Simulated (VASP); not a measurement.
Method: HSE06 screened hybrid (exact exchange on a k-mesh reduced by 3x3x1) with D3 dispersion (Becke-Johnson damping), VASP's PBE PAW potentials (set 64) (plane waves; VASP 6.6.1).

A VASP calculation is set up with these files.

**POSCAR**
```
PtSe2, 1 layers
1
    3.7122492833     0.0000000000     0.0000000000
   -1.8561246416     3.2149024264    -0.0000000000
    0.0000000000    -0.0000000000    18.7690148678
Se Pt
2 1
Direct
  0.6666670000   0.3333330000   0.4294756021
  0.3333330000   0.6666670000   0.5705243979
  0.0000000000   0.0000000000   0.5000000000
```

INCAR:
```
AEXX  =  0.25
ALGO  =  Normal
EDIFF  =  1E-5
ENCUT  =  400
GGA  =  PE
HFSCREEN  =  0.2
ISIF  =  0
ISMEAR  =  0
ISYM  =  3
IVDW  =  12
LASPH  =  .True.
LCHARG  =  .False.
LHFCALC  =  .True.
LMAXMIX  =  6
LREAL  =  .False.
LVHAR  =  .True.
LWAVE  =  .False.
NELM  =  50
NELMIN  =  4
NKREDX  =  3
NKREDY  =  3
PREC  =  Normal
PRECFOCK  =  Fast
SIGMA  =  0.05
SYMPREC  =  1E-4
SYSTEM  =  PtSe2, 1 layers
```

### KPOINTS
```
kpoints
0
gamma
  12 12 1
```

POTCAR, in this order: Se Pt (PBE.64 set). Program: vasp_std. Read from the step before: WAVECAR.

The resulting files:

File stdout:
```
 POSCAR found type information on POSCAR SePt
 POSCAR found :  2 types and       3 ions
 Reading from existing POTCAR
 Reading from existing POTCAR

 -----------------------------------------------------------------------------
|                                                                             |
|     EEEEEEE  RRRRRR   RRRRRR   OOOOOOO  RRRRRR      ###     ###     ###     |
|     E        R     R  R     R  O     O  R     R     ###     ###     ###     |
|     E        R     R  R     R  O     O  R     R     ###     ###     ###     |
|     EEEEE    RRRRRR   RRRRRR   O     O  RRRRRR       #       #       #      |
|     E        R   R    R   R    O     O  R   R                               |
|     E        R    R   R    R   O     O  R    R      ###     ###     ###     |
|     EEEEEEE  R     R  R     R  OOOOOOO  R     R     ###     ###     ###     |
|                                                                             |
|     Unsupported xc functional, please specify VDW_S6, VDW_S8, VDW_A1        |
|     and VDW_A2 in the INCAR file.                                           |
|                                                                             |
|       ---->  I REFUSE TO CONTINUE WITH THIS SICK JOB ... BYE!!! <----       |
|                                                                             |
 -----------------------------------------------------------------------------
```

VASP stops with an error: Unsupported xc functional, please specify VDW_S6, VDW_S8, VDW_A1 and VDW_A2 in the INCAR file. ----> I REFUSE TO CONTINUE WITH THIS SICK JOB ... BYE!!! <----

Exact exchange is summed on a reduced mesh (NKRED).

The cell is a sheet with vacuum, built from PtSe2 (1T layered).
